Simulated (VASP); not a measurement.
# SiTe2 (Fm-3m) in VASP: single point with PBEsol

Aim: the single point of SiTe2 with PBEsol.

Everything below comes from runs of VASP 6.6.1. Logs are shortened: lines on timing, memory, paths and dates and some standing lists are left out, and cuts for length are marked.

### Step 1. Starting point

The structure is cubic, space group Fm-3m (No. 225). Conventional cell: a = 6.934 Å, b = 6.934 Å, c = 6.934 Å, α = 90.00°, β = 90.00°, γ = 90.00°. Si (site symmetry m-3m) is surrounded by 8 Te at 3.00 Å. Te (site symmetry -43m) is surrounded by 4 Si at 3.00 Å.

The cell was built by a generator and needn't be a form met in nature.

### Step 2. Single point, PBEsol

INCAR

```
ALGO = Normal ; EDIFF = 1E-6
ENCUT = 520 ; GGA = PS
ISIF = 2 ; ISMEAR = -1
LASPH = T ; LCHARG = F
LREAL = F ; LWAVE = F
NBANDS = 15 ; NELM = 80
PREC = Accurate ; SIGMA = 0.02
```

KPOINTS

```
k-points
0
Gamma
  4 4 4
```

POSCAR

```
SiTe2
1.0
    0.0000000000      3.4670962160      3.4670962160
    3.4670962160      0.0000000000      3.4670962160
    3.4670962160      3.4670962160      0.0000000000
Si Te
1 2
Direct
    0.0000000000      0.0000000000      0.0000000000
    0.2500000000      0.2500000000      0.2500000000
    0.7500000000      0.7500000000      0.7500000000
```

Potentials or basis: VASP PAW PBE potentials, release 64 (Si, Te).

Command:

```
cat potpaw_PBE.64/Si/POTCAR potpaw_PBE.64/Te/POTCAR > POTCAR
mpirun -np 1 vasp_std > vasp.out
```

OUTCAR:

```text
EDIFF = 1E-6
   ENCUT = 520
   GGA = PS
   ISIF = 2
   ISMEAR = -1
   LASPH = T
   LREAL = F
   NELM = 80
   PREC = Accurate

 ion  position               nearest neighbor table
   1  0.000  0.000  0.000-   3 3.00   3 3.00   3 3.00   2 3.00   3 3.00   2 3.00   2 3.00   2 3.00

   2  0.250  0.250  0.250-   1 3.00   1 3.00   1 3.00   1 3.00   3 3.47   3 3.47   3 3.47   3 3.47
                             3 3.47   3 3.47
   3  0.750  0.750  0.750-   1 3.00   1 3.00   1 3.00   1 3.00   2 3.47   2 3.47   2 3.47   2 3.47
                             2 3.47   2 3.47

  LATTYP: Found a face centered cubic cell.
 ALAT       =     6.9341924320

  Lattice vectors:

 A1 = (   0.0000000000,   3.4670962160,   3.4670962160)
 A2 = (   3.4670962160,   0.0000000000,   3.4670962160)
 A3 = (   3.4670962160,   3.4670962160,   0.0000000000)

Analysis of symmetry for initial positions (statically):
=====================================================================
 Subroutine PRICEL returns:
 Original cell was already a primitive cell.

 Routine SETGRP: Setting up the symmetry group for a
 face centered cubic supercell.

 Subroutine GETGRP returns: Found 48 space group operations
 (whereof 48 operations were pure point group operations)
 out of a pool of 48 trial point group operations.

The static configuration has the point symmetry O_h .

Analysis of symmetry for dynamics (positions and initial velocities):
=====================================================================
 Subroutine PRICEL returns:
 Original cell was already a primitive cell.

 Routine SETGRP: Setting up the symmetry group for a
 face centered cubic supercell.

 Subroutine GETGRP returns: Found 48 space group operations
 (whereof 48 operations were pure point group operations)
 out of a pool of 48 trial point group operations.

The dynamic configuration has the point symmetry O_h .

 Subroutine INISYM returns: Found 48 space group operations
 (whereof 48 operations are pure point group operations),
 and found     1 'primitive' translations

----------------------------------------------------------------------------------------

                                     Primitive cell

  volume of cell :      83.3542

  direct lattice vectors                    reciprocal lattice vectors
     0.000000000  3.467096216  3.467096216    -0.144212900  0.144212900  0.144212900
     3.467096216  0.000000000  3.467096216     0.144212900 -0.144212900  0.144212900
     3.467096216  3.467096216  0.000000000     0.144212900  0.144212900 -0.144212900

  length of vectors
     4.903214491  4.903214491  4.903214491     0.249784070  0.249784070  0.249784070

  position of ions in fractional coordinates (direct lattice)
     0.000000000  0.000000000  0.000000000
     0.250000000  0.250000000  0.250000000
     0.750000000  0.750000000  0.750000000

  ion indices of the primitive-cell ions
   primitive index   ion index
                 1           1
                 2           2
                 3           3

----------------------------------------------------------------------------------------

 KPOINTS: k-points

Automatic generation of k-mesh.
 Grid dimensions read from file:
 generate k-points for:    4    4    4

 Generating k-lattice:

  Cartesian coordinates                     Fractional coordinates (reciprocal lattice)
    -0.036053225  0.036053225  0.036053225     0.250000000  0.000000000  0.000000000
     0.036053225 -0.036053225  0.036053225     0.000000000  0.250000000  0.000000000
     0.036053225  0.036053225 -0.036053225     0.000000000  0.000000000  0.250000000

  Length of vectors
     0.062446017  0.062446017  0.062446017

  Shift w.r.t. Gamma in fractional coordinates (k-lattice)
     0.000000000  0.000000000  0.000000000

 Subroutine IBZKPT returns following result:
 ===========================================

 Found      8 irreducible k-points:

 Following reciprocal coordinates:
            Coordinates               Weight
  0.000000  0.000000  0.000000      1.000000
  0.250000  0.000000  0.000000      8.000000
  0.500000  0.000000  0.000000      4.000000
  0.250000  0.250000  0.000000      6.000000
  0.500000  0.250000  0.000000     24.000000
 -0.250000  0.250000  0.000000     12.000000
  0.500000  0.500000  0.000000      3.000000
 -0.250000  0.500000  0.250000      6.000000
   k-points           NKPTS =      8   k-points in BZ     NKDIM =      8   number of bands    NBANDS=     15
   number of dos      NEDOS =    301   number of ions     NIONS =      3
   total plane-waves  NPLWV =  46656
   dimension x,y,z NGX =    36 NGY =   36 NGZ =   36
   dimension x,y,z NGXF=    72 NGYF=   72 NGZF=   72
   ions per type =               1   2
   NGX,Y,Z   is equivalent  to a cutoff of  12.21, 12.21, 12.21 a.u.
   NGXF,Y,Z  is equivalent  to a cutoff of  24.41, 24.41, 24.41 a.u.
 SYSTEM =  unknown system
   PREC   = accura    normal or accurate (medium, high low for compatibility)
   ISTART =      0    job   : 0-new  1-cont  2-samecut
   ICHARG =      2    charge: 1-file 2-atom 10-const
   ISPIN  =      1    spin polarized calculation?
   LNONCOLLINEAR =      F non collinear calculations
   LSORBIT =      F    spin-orbit coupling
   LASPH  =      T    aspherical Exc in radial PAW
   ENCUT  =  520.0 eV  38.22 Ry    6.18 a.u.   9.12  9.12  9.12*2*pi/ulx,y,z
   NELM   =     80;   NELMIN=  2; NELMDL= -5     # of ELM steps
   EDIFF  = 0.1E-05   stopping-criterion for ELM
   LREAL  =      F    real-space projection
   EDIFFG = 0.1E-04   stopping-criterion for IOM
   NSW    =      0    number of steps for IOM
   IBRION =     -1    ionic relax: 0-MD 1-quasi-New 2-CG
   NFREE  =      0    steps in history (QN), initial steepest desc. (CG)
   ISIF   =      2    stress and relaxation
   ISYM   =      2    0-nonsym 1-usesym 2-fastsym
   POTIM  = 0.5000    time-step for ionic-motion
   TEBEG  =    0.0;   TEEND  =   0.0 temperature during run
   PSTRESS=    0.0 pullay stress
   NELECT =      16.0000    total number of electrons
   NUPDOWN=      -1.0000    fix difference up-down
   EMIN   =  10.00;   EMAX   =-10.00  energy-range for DOS
   EFERMI =   0.00;   METHOD = LEGACY
   ISMEAR =    -1;   SIGMA  =   0.02  broadening in eV -4-tet -1-fermi 0-gaus
   EFERMI_NEDOS =   21; number of points for ismear=-14 and -15
   IALGO  =     38    algorithm
   IMIX   =      4    mixing-type and parameters
     AMIX     =   0.40;   BMIX     =  1.00
     AMIX_MAG =   1.60;   BMIX_MAG =  1.00
  volume/ion in A,a.u.               =      27.78       187.50
  Fermi-wavevector in a.u.,A,eV,Ry     =   0.944363  1.784587 12.133966  0.891821
  Thomas-Fermi vector in A             =   2.072160
   LORBIT       =      0    0 simple, 1 ext, 2 COOP (PROOUT), +10 PAW based schemes
   GGA     = PS    functional components
   LHFCALC =     F    Hartree Fock is set to
   AEXX    =    0.0000 exact exchange contribution
   IVDW    =     0    specifies the selected vdW correction
   LEPSILON=     F    determine dielectric tensor
   LRPA    =     F    only Hartree local field effects (RPA)
 non-spin polarized calculation
  energy-cutoff  :      520.00
  volume of cell :       83.35
 maximum number of plane-waves:      2272
   NGX = 19   NGY = 19   NGZ = 19

 number of electron      16.0000000 magnetization

 Free energy of the ion-electron system (eV)
  ---------------------------------------------------
  ext. energy  EPLUGINS =         0.00000000
  ---------------------------------------------------
  free energy    TOTEN  =       -11.61691469 eV

  energy without entropy =      -11.60876811  energy(sigma->0) =      -11.61284140

 E-fermi :   6.6152     XC(G=0):  -9.6115

 val. band max:        6.1725260890   @ k =  -0.2500   0.2500   0.0000
 cond. band min:       6.6313252017   @ k =   0.2500   0.0000   0.0000
 fundamental gap:      0.4587991127
 Fermi energy:         6.6151559397

 k-point     1 :       0.0000    0.0000    0.0000
  band No.  band energies     occupation
      1      -6.9871      2.00000
      2      -2.9154      2.00000
      3       2.0759      2.00000
      4       3.1137      2.00000
      5       3.1137      2.00000
      6       3.1137      2.00000
      7       4.5639      2.00000
      8       4.5639      2.00000
      9       4.5639      2.00000
     10       7.9218      0.00000
     11       7.9218      0.00000
     12       7.9218      0.00000
     13      10.6396      0.00000
     14      10.6396      0.00000
     15      12.1346      0.00000

 k-point     2 :       0.2500    0.0000    0.0000
  band No.  band energies     occupation
      1      -6.5181      2.00000
      2      -3.6417      2.00000
      3       0.5856      2.00000
      4       2.9206      2.00000
      5       2.9206      2.00000
      6       3.3568      2.00000
      7       4.4101      2.00000
      8       4.4101      2.00000
      9       6.6313      0.61644
     10       8.1503      0.00000
     11       8.1503      0.00000
     12       8.5313      0.00000
     13      12.5185      0.00000
     14      12.5185      0.00000
     15      13.1298      0.00000

 k-point     3 :       0.5000    0.0000    0.0000
  band No.  band energies     occupation
      1      -5.3512      2.00000
      2      -5.0832      2.00000
      3      -0.2041      2.00000
      4       2.8481      2.00000
      5       2.8481      2.00000
      6       3.7364      2.00000
      7       4.0196      2.00000
      8       4.0196      2.00000
      9       7.3643      0.00000
     10       9.4080      0.00000
     11       9.4080      0.00000
     12      10.2730      0.00000
     13      12.2273      0.00000
     14      12.2273      0.00000
     15      12.6810      0.00000

 k-point     4 :       0.2500    0.2500    0.0000
  band No.  band energies     occupation
      1      -6.3830      2.00000
      2      -3.6063      2.00000
      3      -0.0342      2.00000
      4       1.9171      2.00000
      5       1.9171      2.00000
      6       4.7594      2.00000
      7       5.2548      2.00000
      8       5.9529      2.00000
      9       5.9529      2.00000
     10       7.1505      0.00000
     11       9.2923      0.00000
     12       9.2923      0.00000
     13      11.3296      0.00000
     14      12.9497      0.00000
     15      13.7540      0.00000

 k-point     5 :       0.5000    0.2500    0.0000
  band No.  band energies     occupation
      1      -5.4770      2.00000
      2      -4.5219      2.00000
      3      -1.2656      2.00000
      4       1.7890      2.00000
      5       1.8386      2.00000
      6       4.5842      2.00000
      7       5.7565      2.00000
      8       5.7941      2.00000
      9       6.6579      0.21119
     10       9.3591      0.00000
     11       9.6546      0.00000
     12       9.7591      0.00000
     13      12.2933      0.00000
     14      12.7929      0.00000
     15      14.5485      0.00000

 k-point     6 :      -0.2500    0.2500    0.0000
  band No.  band energies     occupation
      1      -5.7973      2.00000
      2      -4.3455      2.00000
      3      -0.8406      2.00000
      4       2.2362      2.00000
      5       2.6211      2.00000
      6       3.7093      2.00000
      7       4.5782      2.00000
      8       6.1725      2.00000
      9       6.8757      0.00000
     10       8.1822      0.00000
     11       9.0150      0.00000
     12      10.4828      0.00000
     13      11.2290      0.00000
     14      13.3055      0.00000
     15      14.6169      0.00000

 k-point     7 :       0.5000    0.5000    0.0000
  band No.  band energies     occupation
      1      -5.4071      2.00000
      2      -4.1105      2.00000
      3      -2.0022      2.00000
      4       1.2764      2.00000
      5       1.2764      2.00000
      6       4.0982      2.00000
      7       7.1469      0.00000
      8       7.1469      0.00000
      9       8.2995      0.00000
     10       8.3610      0.00000
     11      10.1157      0.00000
     12      10.1157      0.00000
     13      11.8106      0.00000
     14      13.0641      0.00000
     15      13.8433      0.00000

 k-point     8 :      -0.2500    0.5000    0.2500
  band No.  band energies     occupation
      1      -4.8716      2.00000
      2      -4.8716      2.00000
      3      -1.9301      2.00000
      4       0.8398      2.00000
      5       3.4827      2.00000
      6       3.4827      2.00000
      7       5.3158      2.00000
      8       7.4440      0.00000
      9       7.8784      0.00000
     10       8.0202      0.00000
     11       9.8652      0.00000
     12       9.8652      0.00000
     13      13.1803      0.00000
     14      13.4149      0.00000
     15      14.0862      0.00000

------------------------ aborting loop because EDIFF is reached ----------------------------------------

  FORCE on cell =-STRESS in cart. coord.  units (eV):
  Direction    XX          YY          ZZ          XY          YZ          ZX
  --------------------------------------------------------------------------------------
  -------------------------------------------------------------------------------------
  Total       -1.0956846     -1.0956846     -1.0956846      0.0000000     -0.0000000      0.0000000
  in kB      -21.0604901    -21.0604901    -21.0604901      0.0000000     -0.0000000      0.0000000
  external PRESSURE =     -21.0604901 kB  Pullay stress =       0.0000000 kB

 VOLUME and BASIS-vectors are now :
 -----------------------------------------------------------------------------
  energy-cutoff  :      520.00
  volume of cell :       83.35
      direct lattice vectors                 reciprocal lattice vectors
     0.000000000  3.467096216  3.467096216    -0.144212900  0.144212900  0.144212900
     3.467096216  0.000000000  3.467096216     0.144212900 -0.144212900  0.144212900
     3.467096216  3.467096216  0.000000000     0.144212900  0.144212900 -0.144212900

 POSITION                                       TOTAL-FORCE (eV/Angst)
 -----------------------------------------------------------------------------------
      0.00000      0.00000      0.00000         0.000000      0.000000      0.000000
      1.73355      1.73355      1.73355         0.000000      0.000000      0.000000
      5.20064      5.20064      5.20064        -0.000000     -0.000000     -0.000000
 -----------------------------------------------------------------------------------
    total drift:                                0.000000      0.000000      0.000000

  FREE ENERGIE OF THE ION-ELECTRON SYSTEM (eV)
  ---------------------------------------------------
  free  energy   TOTEN  =       -11.6169146899 eV

  energy  without entropy=      -11.6087681094  energy(sigma->0) =      -11.61284140
```

Run time: 20 s. Hardware: 1 thread of AMD EPYC 7R13, shared host; peak memory 0.17 GiB.

Results:

| Quantity | Value |
| --- | --- |
| Free energy | -11.6169 eV |
| Pressure | -2.1 GPa |
| Band gap on the k mesh | none (metal or under the smearing width) |

Caveat: the k mesh is coarse (spacing up to 0.39 Å⁻¹), so the values aren't converged; the PAW data sets were made with another functional, which shifts forces and pressure a little. The run has no spin-orbit coupling, so splittings on Te are missing.
